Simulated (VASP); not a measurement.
# Sc2NF2: single point with PBE+D3(BJ)

Sc2NF2, a slab with vacuum:

```
Sc N F
1.0
     3.10984    0.00000    0.00000
    -1.55492    2.69320    0.00000
     0.00000    0.00000   34.00000
Sc N F
2 1 2
Direct
  0.33333 0.66667 0.53748
  0.66667 0.33333 0.46252
  0.00000 0.00000 0.50000
  0.00000 0.00000 0.57540
  0.00000 0.00000 0.42460
```

The cell was built by a generator and needn't be a form met in nature.

- Program: VASP 6.6.1
- Task: single point
- Functional: PBE
- Dispersion: D3(BJ)
- Potentials or basis: VASP PAW PBE potentials, release 64 (Sc_sv, N, F)
- Cutoff: 520 eV
- k mesh: 9 × 9 × 1
- Occupations: gaussian, width 0.1 eV
- Spin: no spin polarisation

```yaml
Largest_force: 0.044 eV/Å
Band_gap_on_the_k_mesh: none (metal or under the smearing width)
Dispersion_energy_per_atom: -0.188 eV
```

Forces in eV/Å, atoms in the order of the input:
```
Sc   0.000  0.000  0.029
Sc   0.000  0.000 -0.029
N    0.000  0.000  0.000
F    0.000  0.000  0.044
F    0.000  0.000 -0.044
```

Levels at points of the mesh, in eV from the Fermi level:
```
           k point  band 16  band 17  band 18  band 19  band 20  band 21  band 22  band 23  band 24  band 25
(0.00, 0.00, 0.00)    -5.90    -5.90    -3.45    -3.05    -3.05     1.26     1.94     1.94     2.64     2.68
```

It took 72 s on 1 thread of Intel(R) Xeon(R) 6975P-C (Granite Rapids), with other jobs on the host, peak memory 0.44 GiB.

Caveat: an odd number of electrons without spin polarisation forces a metal; a magnetic or distorted state may lie lower.
